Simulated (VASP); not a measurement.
All values below come from HSE06 screened hybrid, VASP's PBE PAW potentials (set 64) (plane waves; VASP).

A VASP calculation is set up with these files.

**INCAR**
```
AEXX = 0.25
ALGO = Normal
EDIFF = 1E-6
ENCUT = 520
GGA = PE
HFSCREEN = 0.2
ISIF = 2
ISMEAR = 0
ISYM = 3
LASPH = T
LCHARG = F
LHFCALC = T
LREAL = F
LWAVE = F
NELM = 60
PREC = Accurate
PRECFOCK = Fast
SIGMA = 0.05
SYSTEM = LiF
```

**POSCAR**
```
LiF
1
    0.0000000000     2.0277431141     2.0277431141
    2.0277431141     0.0000000000     2.0277431141
    2.0277431141     2.0277431141     0.0000000000
Li F
1 1
Direct
  0.0000000000   0.0000000000   0.0000000000
  0.5000000000   0.5000000000   0.5000000000
```

### KPOINTS_OPT
```
named points and PBE's band edges
10
Reciprocal
  0.000000   0.000000   0.000000 1 ! GAMMA
  0.500000   0.000000   0.500000 1 ! X
  0.500000   0.500000   0.500000 1 ! L
  0.500000   0.250000   0.750000 1 ! W
  0.375000   0.375000   0.750000 1 ! K
  0.625000   0.250000   0.625000 1 ! U
  0.053570   0.053570   0.107140 1 ! near an edge
  0.080360   0.080360   0.160710 1 ! near an edge
  0.026790   0.026790   0.053570 1 ! near an edge
  0.035710   0.000000   0.035710 1 ! near an edge
```

**KPOINTS**
```
K-points
0
G
8 8 8
0 0 0
```

POTCAR, in this order: Li_sv F (PBE.64 set). Program: vasp_std. Read from the step before: WAVECAR.

What VASP printed:

OUTCAR:
```
 ion  position               nearest neighbor table
   1  0.000  0.000  0.000-   2 2.03   2 2.03   2 2.03   2 2.03   2 2.03   2 2.03
   2  0.500  0.500  0.500-   1 2.03   1 2.03   1 2.03   1 2.03   1 2.03   1 2.03
  LATTYP: Found a face centered cubic cell.
 ALAT       =     4.0554862282
 Subroutine PRICEL returns:
 Original cell was already a primitive cell.
 Subroutine GETGRP returns: Found 48 space group operations
The static configuration has the point symmetry O_h .
The dynamic configuration has the point symmetry O_h .
 Subroutine INISYM returns: Found 48 space group operations
 Subroutine IBZKPT returns following result:
 Found     29 irreducible k-points:

 Following reciprocal coordinates:
            Coordinates               Weight
  0.000000  0.000000  0.000000      1.000000
  0.125000  0.000000  0.000000      8.000000
  0.250000  0.000000  0.000000      8.000000
  0.375000  0.000000  0.000000      8.000000
  0.500000  0.000000  0.000000      4.000000
  0.125000  0.125000  0.000000      6.000000
  0.250000  0.125000  0.000000     24.000000
  0.375000  0.125000  0.000000     24.000000
  0.500000  0.125000  0.000000     24.000000
 -0.375000  0.125000  0.000000     24.000000
 -0.250000  0.125000  0.000000     24.000000
 -0.125000  0.125000  0.000000     12.000000
  0.250000  0.250000  0.000000      6.000000
  0.375000  0.250000  0.000000     24.000000
  0.500000  0.250000  0.000000     24.000000
 -0.375000  0.250000  0.000000     24.000000
 -0.250000  0.250000  0.000000     12.000000
  0.375000  0.375000  0.000000      6.000000
  0.500000  0.375000  0.000000     24.000000
 -0.375000  0.375000  0.000000     12.000000
  0.500000  0.500000  0.000000      3.000000
  0.375000  0.250000  0.125000     24.000000
  0.500000  0.250000  0.125000     48.000000
 -0.375000  0.250000  0.125000     24.000000
  0.500000  0.375000  0.125000     24.000000
 -0.375000  0.375000  0.125000     48.000000
 -0.250000  0.375000  0.125000     24.000000
 -0.375000  0.500000  0.125000     12.000000
 -0.250000  0.500000  0.250000      6.000000
 Subroutine IBZKPT_HF returns following result:
   k-points           NKPTS =     29   k-points in BZ     NKDIM =    512   number of bands    NBANDS=      9
   number of dos      NEDOS =    301   number of ions     NIONS =      2
   total plane-waves  NPLWV =  13824
   dimension x,y,z NGX =    24 NGY =   24 NGZ =   24
   dimension x,y,z NGXF=    48 NGYF=   48 NGZF=   48
   ions per type =               1   1
   PREC   = accura    normal or accurate (medium, high low for compatibility)
   ISTART =      1    job   : 0-new  1-cont  2-samecut
   ICHARG =      0    charge: 1-file 2-atom 10-const
   ISPIN  =      1    spin polarized calculation?
   LNONCOLLINEAR =      F non collinear calculations
   LSORBIT =      F    spin-orbit coupling
   INIWAV =      1    electr: 0-lowe 1-rand  2-diag
   ENCUT  =  520.0 eV  38.22 Ry    6.18 a.u.   5.33  5.33  5.33*2*pi/ulx,y,z
   NELM   =     60;   NELMIN=  2; NELMDL=  0     # of ELM steps
   EDIFF  = 0.1E-05   stopping-criterion for ELM
   LREAL  =      F    real-space projection
   NLSPLINE    = F    spline interpolate recip. space projectors
   LMAXMIX     =    2 max onsite mixed and CHGCAR
   VOSKOWN=      0    Vosko Wilk Nusair interpolation
   EDIFFG = 0.1E-04   stopping-criterion for IOM
   NSW    =      0    number of steps for IOM
   NBLOCK =      1;   KBLOCK =      1    inner block; outer block
   IBRION =     -1    ionic relax: 0-MD 1-quasi-New 2-CG
   NFREE  =      0    steps in history (QN), initial steepest desc. (CG)
   ISIF   =      2    stress and relaxation
   ISYM   =      3    0-nonsym 1-usesym 2-fastsym
   TEIN   =    0.0    initial temperature
   TEBEG  =    0.0;   TEEND  =   0.0 temperature during run
...
```

**OSZICAR**
```
       N       E                     dE             d eps       ncg     rms          rms(c)
DAV:   1    -0.114031328027E+02   -0.11403E+02   -0.30920E-01   522   0.553E+00    0.338E-01
DAV:   2    -0.114023532942E+02    0.77951E-03   -0.77766E-03   580   0.113E+00    0.185E-01
DAV:   3    -0.114019592614E+02    0.39403E-03   -0.18883E-03   559   0.365E-01    0.130E-01
DAV:   4    -0.114018613169E+02    0.97945E-04   -0.55128E-05   548   0.825E-02    0.809E-02
DAV:   5    -0.114018132943E+02    0.48023E-04   -0.29825E-05   549   0.777E-02    0.437E-02
DAV:   6    -0.114017998566E+02    0.13438E-04   -0.61600E-06   661   0.382E-02    0.247E-02
DAV:   7    -0.114017955889E+02    0.42676E-05   -0.17996E-06   593   0.183E-02    0.148E-02
DAV:   8    -0.114017944117E+02    0.11772E-05   -0.78238E-07   525   0.115E-02    0.898E-03
DAV:   9    -0.114017941615E+02    0.25023E-06   -0.25306E-07   268   0.725E-03
   1 F= -.11401794E+02 E0= -.11401794E+02  d E =-.517671E-24
       N       E                     dE             ncg
```

OUTCAR:
```
------------------------ aborting loop because EDIFF is reached ----------------------------------------
  FORCE on cell =-STRESS in cart. coord.  units (eV):
  Direction    XX          YY          ZZ          XY          YZ          ZX
  --------------------------------------------------------------------------------------
  Total       -0.2535690     -0.2535690     -0.2535690      0.0000000      0.0000000      0.0000000
  in kB      -24.3634015    -24.3634015    -24.3634015      0.0000000      0.0000000      0.0000000
  external PRESSURE =     -24.3634015 kB  Pullay stress =       0.0000000 kB
  volume of cell :       16.68
      direct lattice vectors                 reciprocal lattice vectors
     0.000000000  2.027743114  2.027743114    -0.246579558  0.246579558  0.246579558
     2.027743114  0.000000000  2.027743114     0.246579558 -0.246579558  0.246579558
     2.027743114  2.027743114  0.000000000     0.246579558  0.246579558 -0.246579558
  FREE ENERGIE OF THE ION-ELECTRON SYSTEM (eV)
  ---------------------------------------------------
  free  energy   TOTEN  =       -11.4017941615 eV

  energy  without entropy=      -11.4017941615  energy(sigma->0) =      -11.40179416

  exchange ACFDT corr.  =         0.00000000  see jH, gK, PRB 81, 115126
```
(Selected blocks of OUTCAR.)

The compound is LiF in the rock salt structure. Its cell was relaxed with PBE first, not with HSE06, so a pressure remains here.
